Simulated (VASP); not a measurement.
Consider the following.

```
CELL_PARAMETERS angstrom
     14.30101     0.00000     0.00000
     -7.15050    12.38504     0.00000
      0.00000     0.00000    12.76360
ATOMIC_POSITIONS crystal
  Pt 0.00000 0.00000 0.00000
  Pt 0.00000 0.00000 0.50000
  Pt 0.00000 0.25000 0.00000
  Pt 0.00000 0.25000 0.50000
  Pt 0.00000 0.50000 0.00000
  Pt 0.00000 0.50000 0.50000
  Pt 0.00000 0.75000 0.00000
  Pt 0.00000 0.75000 0.50000
  Pt 0.25000 0.00000 0.00000
  Pt 0.25000 0.00000 0.50000
  Pt 0.25000 0.25000 0.00000
  Pt 0.25444 0.25296 0.49564
  Pt 0.25000 0.50000 0.00000
  Pt 0.25000 0.50000 0.50000
  Pt 0.25000 0.75000 0.00000
  Pt 0.25000 0.75000 0.50000
  Pt 0.50000 0.00000 0.00000
  Pt 0.50000 0.00000 0.50000
  Pt 0.50000 0.25000 0.00000
  Pt 0.50323 0.25387 0.49597
  Pt 0.50000 0.50000 0.00000
  Pt 0.50152 0.50211 0.50428
  Pt 0.50000 0.75000 0.00000
  Pt 0.50000 0.75000 0.50000
  Pt 0.75000 0.00000 0.00000
  Pt 0.75000 0.00000 0.50000
  Pt 0.75000 0.25000 0.00000
  Pt 0.75000 0.25000 0.50000
  Pt 0.75000 0.50000 0.00000
  Pt 0.75000 0.50000 0.50000
  Pt 0.75000 0.75000 0.00000
  Pt 0.75000 0.75000 0.50000
  S  0.16667 0.08333 0.38983
  S  0.08333 0.16667 0.11017
  S  0.16667 0.08333 0.88983
  S  0.08333 0.16667 0.61017
  S  0.16667 0.33333 0.38983
  S  0.08333 0.41667 0.11017
  S  0.16667 0.33333 0.88983
  S  0.08333 0.41667 0.61017
  S  0.16667 0.58333 0.38983
  S  0.08333 0.66667 0.11017
  S  0.16667 0.58333 0.88983
  S  0.08333 0.66667 0.61017
  S  0.16667 0.83333 0.38983
  S  0.08333 0.91667 0.11017
  S  0.16667 0.83333 0.88983
  S  0.08333 0.91667 0.61017
  S  0.41667 0.08333 0.38983
  S  0.33333 0.16667 0.11017
  S  0.41667 0.08333 0.88983
  S  0.33333 0.16667 0.61017
  S  0.33333 0.41667 0.11017
  S  0.41667 0.33333 0.88983
  S  0.33333 0.41667 0.61017
  S  0.41667 0.58333 0.38983
  S  0.33333 0.66667 0.11017
  S  0.41667 0.58333 0.88983
  S  0.33333 0.66667 0.61017
  S  0.41667 0.83333 0.38983
  S  0.33333 0.91667 0.11017
  S  0.41667 0.83333 0.88983
  S  0.33333 0.91667 0.61017
  S  0.66667 0.08333 0.38983
  S  0.58333 0.16667 0.11017
  S  0.66667 0.08333 0.88983
  S  0.58333 0.16667 0.61017
  S  0.66667 0.33333 0.38983
  S  0.58333 0.41667 0.11017
  S  0.66667 0.33333 0.88983
  S  0.58333 0.41667 0.61017
  S  0.66667 0.58333 0.38983
  S  0.58333 0.66667 0.11017
  S  0.66667 0.58333 0.88983
  S  0.58333 0.66667 0.61017
  S  0.66667 0.83333 0.38983
  S  0.58333 0.91667 0.11017
  S  0.66667 0.83333 0.88983
  S  0.58333 0.91667 0.61017
  S  0.91667 0.08333 0.38983
  S  0.83333 0.16667 0.11017
  S  0.91667 0.08333 0.88983
  S  0.83333 0.16667 0.61017
  S  0.91667 0.33333 0.38983
  S  0.83333 0.41667 0.11017
  S  0.91667 0.33333 0.88983
  S  0.83333 0.41667 0.61017
  S  0.91667 0.58333 0.38983
  S  0.83333 0.66667 0.11017
  S  0.91667 0.58333 0.88983
  S  0.83333 0.66667 0.61017
  S  0.91667 0.83333 0.38983
  S  0.83333 0.91667 0.11017
  S  0.91667 0.83333 0.88983
  S  0.83333 0.91667 0.61017
```
Cell charge -1.

Computed with PBE GGA, VASP's PBE PAW potentials (set 64) (plane waves; VASP 6.6.1). Run with PREC = Normal, LREAL = Auto, ISYM = 0, NELECT = 699.0, EDIFF = 1E-5, 400 eV cut-off, 1×1×1 Γ-centred mesh, Gaussian smearing of 0.050 eV, potentials Pt S. The cell's moment is fixed (NUPDOWN = 1).

The cell is charged, with a uniform compensating background. The supercell is sampled at Γ alone, which is coarse: total energies, pressure and levels can be off, energies of defects by several tenths of an eV. The run has a spin-polarised start.

Task: The ions are relaxed. Predict the relaxed structure.

Result: 
```
CELL_PARAMETERS angstrom
     14.30101     0.00000     0.00000
     -7.15050    12.38504     0.00000
      0.00000     0.00000    12.76360
ATOMIC_POSITIONS crystal
  Pt 0.00006 0.00002 0.99994
  Pt 0.00070 0.00108 0.49917
  Pt 0.00004 0.25003 0.99998
  Pt 0.00003 0.24966 0.49965
  Pt 0.99999 0.49996 0.99984
  Pt 0.00034 0.50018 0.50037
  Pt 0.00000 0.75000 0.99998
  Pt 0.00043 0.75069 0.50032
  Pt 0.25001 0.00003 0.99997
  Pt 0.25115 0.00224 0.50001
  Pt 0.24999 0.24999 0.99976
  Pt 0.25371 0.25301 0.50292
  Pt 0.24996 0.49996 0.99994
  Pt 0.25064 0.49952 0.50083
  Pt 0.25000 0.75000 0.99998
  Pt 0.25063 0.75062 0.50032
  Pt 0.49997 0.00001 0.99995
  Pt 0.50034 0.00139 0.49886
  Pt 0.50000 0.24999 0.99976
  Pt 0.50014 0.25316 0.50334
  Pt 0.50000 0.49999 0.99980
  Pt 0.49967 0.49830 0.50339
  Pt 0.49999 0.75000 0.00001
  Pt 0.50007 0.74863 0.49921
  Pt 0.74996 0.99994 0.00005
  Pt 0.75001 0.99998 0.49863
  Pt 0.75000 0.25002 0.00000
  Pt 0.74976 0.24985 0.49946
  Pt 0.75003 0.49998 0.99993
  Pt 0.74953 0.49979 0.50088
  Pt 0.75002 0.75001 0.00002
  Pt 0.74904 0.74895 0.49931
  S  0.16960 0.08790 0.40520
  S  0.08339 0.16669 0.09622
  S  0.16659 0.08331 0.90348
  S  0.07149 0.16064 0.60134
  S  0.16932 0.33285 0.40559
  S  0.08335 0.41676 0.09633
  S  0.16658 0.33328 0.90348
  S  0.08361 0.41609 0.59627
  S  0.16707 0.58353 0.40437
  S  0.08328 0.66658 0.09631
  S  0.16674 0.58331 0.90363
  S  0.08385 0.66728 0.59655
  S  0.16711 0.83390 0.40400
  S  0.08329 0.91661 0.09641
  S  0.16671 0.83343 0.90372
  S  0.08416 0.91828 0.59564
  S  0.41801 0.08783 0.40462
  S  0.33336 0.16671 0.09615
  S  0.41672 0.08331 0.90348
  S  0.33535 0.17046 0.59520
  S  0.33336 0.41663 0.09614
  S  0.41667 0.33332 0.90341
  S  0.33511 0.41615 0.59607
  S  0.41633 0.57994 0.40376
  S  0.33329 0.66668 0.09638
  S  0.41666 0.58343 0.90356
  S  0.33420 0.66677 0.59632
  S  0.41676 0.83324 0.40353
  S  0.33334 0.91662 0.09639
  S  0.41667 0.83331 0.90366
  S  0.33429 0.91831 0.59558
  S  0.66698 0.08381 0.40245
  S  0.58331 0.16668 0.09622
  S  0.66663 0.08338 0.90361
  S  0.58783 0.16224 0.59955
  S  0.66416 0.33352 0.40500
  S  0.58328 0.41663 0.09616
  S  0.66673 0.33330 0.90351
  S  0.58180 0.41636 0.59624
  S  0.66432 0.58018 0.40380
  S  0.58332 0.66663 0.09626
  S  0.66679 0.58342 0.90357
  S  0.58462 0.66900 0.59645
  S  0.66654 0.83278 0.40270
  S  0.58309 0.91659 0.09645
  S  0.66667 0.83333 0.90373
  S  0.58397 0.91697 0.59541
  S  0.91680 0.08367 0.40253
  S  0.83331 0.16657 0.09628
  S  0.91679 0.08340 0.90356
  S  0.83281 0.16585 0.59543
  S  0.91737 0.33441 0.40293
  S  0.83343 0.41678 0.09632
  S  0.91665 0.33329 0.90360
  S  0.83297 0.41618 0.59624
  S  0.91697 0.58364 0.40441
  S  0.83340 0.66665 0.09638
  S  0.91660 0.58333 0.90359
  S  0.83307 0.66698 0.59642
  S  0.91681 0.83311 0.40332
  S  0.83347 0.91665 0.09641
  S  0.91665 0.83331 0.90367
  S  0.83293 0.91687 0.59546
```
Cell charge -1. The cell ends with 1.00 μB, on the first 30 sites 0.00 0.00 0.00 0.01 0.00 0.00 0.00 0.00 0.01 0.01 0.00 0.23 0.00 0.00 0.00 0.00 0.00 0.00 0.00 0.17 0.00 -0.03 0.00 0.01 0.01 0.00 0.00 0.01 0.00 0.00 μB.

Task: How much energy does the relaxation gain?

Result: The energy (σ→0) changes by -119.3 meV/atom, in 18 ionic steps. Most of this isn't relaxation around the vacancy: the S layers start too far from their Pt planes and move towards them throughout the cell.

| step | E(σ→0) (eV) | max force (eV/Å) | pressure (GPa) | volume (Å³) |
|---|---|---|---|---|
| 1 | -472.4649 | 2.358 | -8.45 | 2260.67 |
| 2 | -480.8779 | 1.246 | -4.35 | 2260.67 |
| 3 | -483.6748 | 0.805 | 0.26 | 2260.67 |
| 4 | -483.7594 | 0.203 | 0.38 | 2260.67 |
| 5 | -483.7600 | 0.220 | 0.36 | 2260.67 |
| 6 | -483.7716 | 0.102 | 0.35 | 2260.67 |
| 7 | -483.7725 | 0.081 | 0.34 | 2260.67 |
| 8 | -483.7764 | 0.084 | 0.33 | 2260.67 |
| 9 | -483.7779 | 0.095 | 0.33 | 2260.67 |
| 10 | -483.7820 | 0.086 | 0.33 | 2260.67 |
| 11 | -483.7890 | 0.128 | 0.32 | 2260.67 |
| 12 | -483.7922 | 0.091 | 0.32 | 2260.67 |
| 13 | -483.7939 | 0.078 | 0.32 | 2260.67 |
| 14 | -483.7934 | 0.121 | 0.33 | 2260.67 |
| 15 | -483.7943 | 0.088 | 0.32 | 2260.67 |
| 16 | -483.7958 | 0.036 | 0.33 | 2260.67 |
| 17 | -483.7964 | 0.056 | 0.33 | 2260.67 |
| 18 | -483.7974 | 0.029 | 0.33 | 2260.67 |

The cell is a supercell of layered PtS₂ with a defect: vac_S, charge -1. The cell is held fixed, and PBE is used without a dispersion correction, so the wide spacing between the layers isn't a realistic one.
